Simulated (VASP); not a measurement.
Highest phonon frequency on the path of BN (zinc blende) against the volume, from finite displacements in a 3×3×3 supercell. Calculation: LDA (Ceperley-Alder, Perdew-Zunger), VASP's LDA PAW potentials (set 64) (plane waves; VASP 6.6.1). The long-range dipole term is left out, so there is no LO-TO splitting near Γ. The supercell is small, so branches between its commensurate points are interpolated roughly. Fit ln ω as a straight line in ln V.

| V (Å³/atom) | ln(ω/cm⁻¹) |
|---|---|
| 5.753 | 7.1243 |
| 5.868 | 7.1063 |
| 5.983 | 7.0887 |
| 6.098 | 7.0713 |

**Question.** Fit the rows as the text says and predict the value at 5.638.

**Answer.** The slope is -0.91, a Grüneisen parameter of 0.91 for this mode. The line misses the rows by up to 0.0000 and gives 7.1427 at 5.638. The run gave 7.1426, -0.0001 from the line.

Runs of the series that failed, ran out of time, didn't relax or are held back are left out.

The compound is BN in the zinc blende structure.
